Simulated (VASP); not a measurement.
Data:

```xyz
3
Lattice="0.0000 2.7464 2.7464 2.7464 0.0000 2.7464 2.7464 2.7464 0.0000" Properties=species:S:1:pos:R:3 pbc="T T T"
Cd     2.9464     2.7464     0.0000
F      1.3732     1.3732     1.3732
F      4.1196     4.1196     4.1196
```

The numbers are results of PBE GGA, VASP's PBE PAW potentials (set 64) (plane waves; VASP), not measurements. Settings: 600 eV cut-off, 6×6×6 Γ-centred mesh, Gaussian smearing of 0.050 eV, potentials Cd F.

Problem. Which forces act on the atoms, in eV/Å?

Solution. 
| atom | Fx | Fy | Fz |
|---|---|---|---|
| Cd1 | -0.841 | 0.000 | 0.000 |
| F2 | 0.421 | 0.000 | 0.000 |
| F3 | 0.421 | 0.000 | 0.000 |

Problem. Give the stress tensor in GPa (positive for a compressed cell).

Solution. 
```
0.78  0.00  0.00
0.00  2.04  0.00
0.00  0.00  2.04
```
The pressure is its mean diagonal, 1.62 GPa.

The compound is CdF2 in the fluorite structure. This cell was strained or had an atom moved on purpose.
